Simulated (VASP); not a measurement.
# KScS3 (Pm-3m) in VASP: notebook, part 2 of 2

VASP 6.6.1. The steps go on from the part before.

**3. Relaxation of cell and atoms, PBEsol**

This run uses another cell than the first one, of 24.16 Å³/atom.

The input, INCAR:

```
SYSTEM = KScS3
ALGO = Normal
EDIFF = 1E-7
EDIFFG = -0.01
ENCUT = 500
GGA = PS
GGA_COMPAT = .FALSE.
IBRION = 2
ISIF = 3
ISMEAR = 1
LASPH = .TRUE.
LCHARG = .FALSE.
LREAL = .FALSE.
LWAVE = .FALSE.
NELM = 120
NELMIN = 4
NSW = 80
PREC = Accurate
SIGMA = 0.02
```

The input, KPOINTS:

```
k-points
0
G
  5 5 5
  0 0 0
```

The input, POSCAR:

```
KScS3
1.0
    4.9436939061      0.0000000000      0.0000000000
    0.0000000000      4.9436939061      0.0000000000
    0.0000000000      0.0000000000      4.9436939061
K Sc S
1 1 3
Direct
    0.0000000000      0.0000000000      0.0000000000
    0.5000000000      0.5000000000      0.5000000000
    0.5000000000      0.5000000000      0.0000000000
    0.0000000000      0.5000000000      0.5000000000
    0.5000000000      0.0000000000      0.5000000000
```

Potentials or basis: VASP PAW PBE potentials, release 64 (K_sv, Sc_sv, S).

Started as:

```console
$ cat potpaw_PBE.64/K_sv/POTCAR potpaw_PBE.64/Sc_sv/POTCAR potpaw_PBE.64/S/POTCAR > POTCAR
$ mpirun -np 1 vasp_std > vasp.out
```

OUTCAR:

```text
SYSTEM = KScS3
   EDIFF = 1E-7
   EDIFFG = -0.01
   ENCUT = 500
   GGA = PS
   IBRION = 2
   ISIF = 3
   ISMEAR = 1
   LASPH = .TRUE.
   LREAL = .FALSE.
   NELM = 120
   NELMIN = 4
   NSW = 80
   PREC = Accurate

 ion  position               nearest neighbor table
   1  0.000  0.000  0.000-
   2  0.500  0.500  0.500-   3 2.47   4 2.47   5 2.47   3 2.47   5 2.47   4 2.47
   3  0.500  0.500  0.000-   2 2.47   2 2.47
   4  0.000  0.500  0.500-   2 2.47   2 2.47
   5  0.500  0.000  0.500-   2 2.47   2 2.47

  LATTYP: Found a simple cubic cell.
 ALAT       =     4.9436939061

  Lattice vectors:

 A1 = (   4.9436939061,   0.0000000000,   0.0000000000)
 A2 = (   0.0000000000,   4.9436939061,   0.0000000000)
 A3 = (   0.0000000000,   0.0000000000,   4.9436939061)

Analysis of symmetry for initial positions (statically):
=====================================================================
 Subroutine PRICEL returns:
 Original cell was already a primitive cell.
[... 210 lines left out ...]

 E-fermi :   1.5464     XC(G=0):  -9.1183

 val. band max:        1.5425630932   @ k =   0.2000   0.2000   0.2000
 cond. band min:       1.5526935083   @ k =   0.2000   0.2000   0.0000
 fundamental gap:      0.0101304151
 Fermi energy:         1.5464159820

 k-point     1 :       0.0000    0.0000    0.0000
  band No.  band energies     occupation
      1     -46.3194      2.00000
      2     -26.8852      2.00000
      3     -25.1036      2.00000
      4     -25.1036      2.00000
      5     -25.1036      2.00000
      6     -10.4517      2.00000
[... 249 lines left out ...]
     22       6.0112      0.00000
     23       6.0112      0.00000

------------------------ aborting loop because EDIFF is reached ----------------------------------------

  FORCE on cell =-STRESS in cart. coord.  units (eV):
  Direction    XX          YY          ZZ          XY          YZ          ZX
  --------------------------------------------------------------------------------------
  -------------------------------------------------------------------------------------
  Total       -0.0138405     -0.0138405     -0.0138405     -0.0000000     -0.0000000      0.0000000
  in kB       -0.1829584     -0.1829584     -0.1829584     -0.0000000     -0.0000000      0.0000000
  external PRESSURE =      -0.1829584 kB  Pullay stress =       0.0000000 kB

 VOLUME and BASIS-vectors are now :
 -----------------------------------------------------------------------------
  energy-cutoff  :      500.00
  volume of cell :      121.20
      direct lattice vectors                 reciprocal lattice vectors
     4.948841064  0.000000000  0.000000000     0.202067512  0.000000000 -0.000000000
    -0.000000000  4.948841064 -0.000000000    -0.000000000  0.202067512  0.000000000
     0.000000000 -0.000000000  4.948841064    -0.000000000  0.000000000  0.202067512

 POSITION                                       TOTAL-FORCE (eV/Angst)
 -----------------------------------------------------------------------------------
      0.00000      0.00000      0.00000         0.000000      0.000000      0.000000
      2.47442      2.47442      2.47442        -0.000000     -0.000000      0.000000
      2.47442      2.47442     -0.00000         0.000000     -0.000000      0.000000
     -0.00000      2.47442      2.47442        -0.000000      0.000000      0.000000
      2.47442     -0.00000      2.47442         0.000000      0.000000      0.000000
 -----------------------------------------------------------------------------------
    total drift:                                0.000000      0.000000      0.000000

  FREE ENERGIE OF THE ION-ELECTRON SYSTEM (eV)
  ---------------------------------------------------
  free  energy   TOTEN  =       -26.0278539445 eV

  energy  without entropy=      -26.0274191527  energy(sigma->0) =      -26.02770901

 reached required accuracy - stopping structural energy minimisation
```

Run time: 22 s. Hardware: 1 thread of Intel Xeon 6975P-C (Granite Rapids), shared host; peak memory 0.22 GiB.

What came out:

* Free energy: -26.0279 eV
* Relaxed volume: 24.24 Å³/atom
* Relaxed cell: a = 4.949 Å, b = 4.949 Å, c = 4.949 Å, α = 90.00°, β = 90.00°, γ = 90.00°
* Space group after relaxing (to 0.1 Å): Pm-3m (No. 221)
* Energy gained by relaxing: 0.0 meV/atom
* Ionic steps: 2
* Pressure after relaxing: 0.0 GPa
* Band gap on the k mesh: zero (bands 19 and 20 overlap by 0.60 eV)

The path:
```tsv
step	energy change (eV)	largest force (eV/Å)	pressure (GPa)	volume (Å³)
1	0.0000	0.0000	0.14	120.82
2	-0.0001	0.0000	-0.02	121.20
```

Final structure:
```
K Sc S
1.0
     4.94884    0.00000    0.00000
     0.00000    4.94884    0.00000
     0.00000    0.00000    4.94884
K Sc S
1 1 3
Direct
  0.00000 0.00000 0.00000
  0.50000 0.50000 0.50000
  0.50000 0.50000 0.00000
  0.00000 0.50000 0.50000
  0.50000 0.00000 0.50000
```

Caveat: the PAW data sets were made with another functional, which shifts forces and pressure a little.
